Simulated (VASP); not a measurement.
Output of a VASP run:

File OUTCAR:
```
 ion  position               nearest neighbor table
   1  0.987  0.013  0.031-   3 2.29   2 2.29   3 2.35   2 2.35   2 2.43   3 2.43   3 2.49   2 2.49
  LATTYP: Found a face centered cubic cell.
 ALAT       =     5.5182000000
 Subroutine PRICEL returns:
 Original cell was already a primitive cell.
 Subroutine GETGRP returns: Found  2 space group operations
The static configuration has the point symmetry C_1h.
The dynamic configuration has the point symmetry C_1h.
 Subroutine INISYM returns: Found  2 space group operations
 Subroutine IBZKPT returns following result:
 Found     39 irreducible k-points:

 Following reciprocal coordinates:
            Coordinates               Weight
  0.000000  0.000000  0.000000      1.000000
  0.200000  0.000000  0.000000      4.000000
  0.000000  0.000000  0.200000      4.000000
  0.400000  0.000000  0.000000      4.000000
  0.000000  0.000000  0.400000      4.000000
  0.200000  0.200000  0.000000      2.000000
  0.000000  0.200000  0.200000      2.000000
  0.200000  0.000000  0.200000      2.000000
  0.400000  0.200000  0.000000      4.000000
  0.000000  0.400000  0.200000      4.000000
  0.200000  0.000000  0.400000      4.000000
  0.200000  0.200000 -0.200000      4.000000
  0.000000  0.200000  0.400000      4.000000
 -0.200000  0.200000 -0.200000      4.000000
 -0.400000  0.200000  0.000000      4.000000
  0.000000 -0.400000  0.200000      4.000000
  0.200000  0.000000 -0.400000      4.000000
  0.200000  0.200000 -0.400000      4.000000
  0.000000  0.200000 -0.400000      4.000000
 -0.200000  0.400000 -0.200000      4.000000
 -0.200000  0.200000  0.000000      2.000000
  0.000000 -0.200000  0.200000      4.000000
  0.200000  0.000000 -0.200000      4.000000
  0.200000  0.200000  0.400000      2.000000
  0.400000  0.400000  0.000000      2.000000
  0.000000  0.400000  0.400000      2.000000
  0.400000  0.000000  0.400000      2.000000
 -0.400000  0.400000  0.000000      2.000000
  0.000000 -0.400000  0.400000      4.000000
  0.400000  0.000000 -0.400000      4.000000
  0.400000  0.400000 -0.200000      2.000000
 -0.400000  0.400000  0.200000      4.000000
  0.200000 -0.400000  0.400000      4.000000
  0.400000  0.200000 -0.400000      2.000000
  0.400000  0.200000 -0.200000      4.000000
 -0.400000  0.200000  0.400000      4.000000
  0.200000 -0.400000 -0.200000      2.000000
 -0.400000  0.200000 -0.200000      2.000000
  0.200000  0.400000 -0.400000      2.000000
   k-points           NKPTS =     39   k-points in BZ     NKDIM =     39   number of bands    NBANDS=     16
   number of dos      NEDOS =    301   number of ions     NIONS =      3
   total plane-waves  NPLWV =  27000
   dimension x,y,z NGX =    30 NGY =   30 NGZ =   30
   dimension x,y,z NGXF=    60 NGYF=   60 NGZF=   60
   ions per type =               1   2
   PREC   = accura    normal or accurate (medium, high low for compatibility)
   ISTART =      0    job   : 0-new  1-cont  2-samecut
   ICHARG =      2    charge: 1-file 2-atom 10-const
   ISPIN  =      1    spin polarized calculation?
   LNONCOLLINEAR =      F non collinear calculations
   LSORBIT =      F    spin-orbit coupling
   INIWAV =      1    electr: 0-lowe 1-rand  2-diag
   ENCUT  =  520.0 eV  38.22 Ry    6.18 a.u.   7.26  7.26  7.26*2*pi/ulx,y,z
   NELM   =    100;   NELMIN=  2; NELMDL= -5     # of ELM steps
   EDIFF  = 0.1E-05   stopping-criterion for ELM
   LREAL  =      F    real-space projection
   NLSPLINE    = F    spline interpolate recip. space projectors
   LMAXMIX     =    6 max onsite mixed and CHGCAR
   VOSKOWN=      0    Vosko Wilk Nusair interpolation
   EDIFFG = -.1E-01   stopping-criterion for IOM
   NSW    =     40    number of steps for IOM
   NBLOCK =      1;   KBLOCK =     40    inner block; outer block
   IBRION =      2    ionic relax: 0-MD 1-quasi-New 2-CG
   NFREE  =      1    steps in history (QN), initial steepest desc. (CG)
   ISIF   =      3    stress and relaxation
...
```

File OSZICAR:
```
...
DAV:   8    -0.262314834621E+02    0.24109E-06   -0.15337E-06  1176   0.118E-02
   5 F= -.26231483E+02 E0= -.26231483E+02  d E =-.275778E-01
       N       E                     dE             d eps       ncg     rms          rms(c)
DAV:   1    -0.262501269854E+02   -0.18643E-01   -0.67991E-01  1336   0.862E+00    0.218E+00
DAV:   2    -0.262428841396E+02    0.72428E-02   -0.27980E-01  1736   0.547E+00    0.104E+00
DAV:   3    -0.262351327245E+02    0.77514E-02   -0.20347E-01  1864   0.367E+00    0.784E-01
DAV:   4    -0.262314586309E+02    0.36741E-02   -0.34625E-02  1856   0.171E+00    0.684E-02
DAV:   5    -0.262314000735E+02    0.58557E-04   -0.89545E-04  1904   0.256E-01    0.749E-02
DAV:   6    -0.262314058364E+02   -0.57629E-05   -0.11458E-04  2480   0.654E-02    0.443E-02
DAV:   7    -0.262314163508E+02   -0.10514E-04   -0.35921E-05  2264   0.421E-02    0.236E-02
DAV:   8    -0.262314196886E+02   -0.33378E-05   -0.41979E-05  2056   0.478E-02    0.705E-03
DAV:   9    -0.262314203398E+02   -0.65118E-06   -0.29525E-06  1424   0.125E-02
   6 F= -.26231420E+02 E0= -.26231420E+02  d E =0.631223E-04
       N       E                     dE             d eps       ncg     rms          rms(c)
DAV:   1    -0.262369318418E+02   -0.55122E-02   -0.17956E-01  1360   0.446E+00    0.111E+00
DAV:   2    -0.262344279441E+02    0.25039E-02   -0.60677E-02  1704   0.254E+00    0.483E-01
DAV:   3    -0.262332190127E+02    0.12089E-02   -0.51573E-02  1864   0.188E+00    0.424E-01
DAV:   4    -0.262320581213E+02    0.11609E-02   -0.93673E-03  1864   0.890E-01    0.333E-02
DAV:   5    -0.262320465587E+02    0.11563E-04   -0.24898E-04  2040   0.104E-01    0.217E-02
DAV:   6    -0.262320516933E+02   -0.51345E-05   -0.26701E-05  2416   0.310E-02    0.189E-02
DAV:   7    -0.262320557382E+02   -0.40449E-05   -0.21893E-06  1248   0.144E-02    0.123E-02
DAV:   8    -0.262320610157E+02   -0.52775E-05   -0.14335E-05  2224   0.204E-02    0.298E-03
DAV:   9    -0.262320609574E+02    0.58315E-07   -0.48025E-07   784   0.603E-03
   7 F= -.26232061E+02 E0= -.26232061E+02  d E =-.577495E-03
       N       E                     dE             d eps       ncg     rms          rms(c)
DAV:   1    -0.262321004050E+02   -0.39389E-04   -0.21599E-02  1248   0.175E+00    0.641E-02
DAV:   2    -0.262321523621E+02   -0.51957E-04   -0.10939E-03  1344   0.344E-01    0.451E-02
DAV:   3    -0.262321333274E+02    0.19035E-04   -0.12107E-04  2112   0.113E-01    0.287E-02
DAV:   4    -0.262321307222E+02    0.26052E-05   -0.11053E-04  1960   0.957E-02    0.219E-02
DAV:   5    -0.262321279450E+02    0.27772E-05   -0.30690E-05  1936   0.495E-02    0.483E-03
DAV:   6    -0.262321280119E+02   -0.66985E-07   -0.49897E-07   784   0.702E-03
   8 F= -.26232128E+02 E0= -.26232128E+02  d E =-.670546E-04
       N       E                     dE             d eps       ncg     rms          rms(c)
DAV:   1    -0.262321278705E+02    0.74455E-07   -0.12189E-02  1248   0.131E+00    0.481E-02
DAV:   2    -0.262321573784E+02   -0.29508E-04   -0.61733E-04  1344   0.259E-01    0.340E-02
DAV:   3    -0.262321462729E+02    0.11106E-04   -0.64871E-05  2128   0.828E-02    0.201E-02
DAV:   4    -0.262321455970E+02    0.67586E-06   -0.59714E-05  2000   0.700E-02    0.170E-02
DAV:   5    -0.262321438325E+02    0.17645E-05   -0.18633E-05  1696   0.386E-02    0.388E-03
DAV:   6    -0.262321439115E+02   -0.78950E-07   -0.42400E-07   728   0.670E-03
   9 F= -.26232144E+02 E0= -.26232144E+02  d E =-.829541E-04
```

**OUTCAR**
```
------------------------ aborting loop because EDIFF is reached ----------------------------------------
  FORCE on cell =-STRESS in cart. coord.  units (eV):
  Direction    XX          YY          ZZ          XY          YZ          ZX
  --------------------------------------------------------------------------------------
  Total       -0.0111916      0.0094977      0.0135842     -0.0024050      0.0000000      0.0000000
  in kB       -0.4397202      0.3731661      0.5337247     -0.0944928      0.0000000      0.0000000
  external PRESSURE =       0.1557235 kB  Pullay stress =       0.0000000 kB
  volume of cell :       40.78
      direct lattice vectors                 reciprocal lattice vectors
     0.000235379  2.731653949  2.731466469    -0.182991966  0.183055058  0.183051854
     2.732594419  0.000233942  2.731466469     0.182991966 -0.183055058  0.183051854
     2.732829798  2.731887891  0.000000000     0.182960625  0.183023525 -0.183051854
 POSITION                                       TOTAL-FORCE (eV/Angst)
 -----------------------------------------------------------------------------------
      0.04018      2.74834      2.73147        -0.002764     -0.001376     -0.000000
      1.40587      1.38236      1.36603         0.001382      0.000688     -0.003132
      4.13870      4.11425      4.09691         0.001382      0.000688      0.003132
 -----------------------------------------------------------------------------------
    total drift:                                0.000518     -0.000104      0.000000
  FREE ENERGIE OF THE ION-ELECTRON SYSTEM (eV)
  ---------------------------------------------------
  free  energy   TOTEN  =       -26.2321439115 eV

  energy  without entropy=      -26.2321439115  energy(sigma->0) =      -26.23214391

 reached required accuracy - stopping structural energy minimisation
```
(Selected blocks of OUTCAR.)

File POSCAR:
```
CeO2
1
    0.0000000000     2.7591000000     2.7591000000
    2.7591000000     0.0000000000     2.7591000000
    2.7591000000     2.7591000000     0.0000000000
Ce O
1 2
Direct
 -0.0126852959   0.0126852959   0.0308071473
  0.2500000000   0.2500000000   0.2500000000
  0.7500000000   0.7500000000   0.7500000000
```

Q: Write an INCAR and KPOINTS that could have produced this output.

A: One answer among several that fit: the input of the run itself, PBE GGA, plane waves, VASP's PBE PAW potentials (set 64).

**KPOINTS**
```
Automatic
0
Gamma
 5 5 5
```

INCAR:
```
SYSTEM  =  CeO2
PREC  =  Accurate; ENCUT  =  520; LREAL  =  .False.
LASPH  =  .True.
EDIFF  =  1E-6; NELM  =  100; ALGO  =  Normal
LMAXMIX  =  6
ISMEAR  =  0; SIGMA  =  0.05
GGA  =  PE
IBRION  =  2; NSW  =  40; ISIF  =  3
EDIFFG  =  -0.01
LWAVE  =  .False.; LCHARG  =  .False.
```

POTCAR, in this order: Ce O (PBE.64 set). Program: vasp_std.

Energy and stress use the plane-wave basis of the starting cell.

The compound is CeO2 in the fluorite structure. In the starting cell atoms are displaced from their ideal sites. This run relaxes it. Symmetry was kept, so distortions that lower it aren't found. The run is not spin-polarised, so no magnetic state was tried.
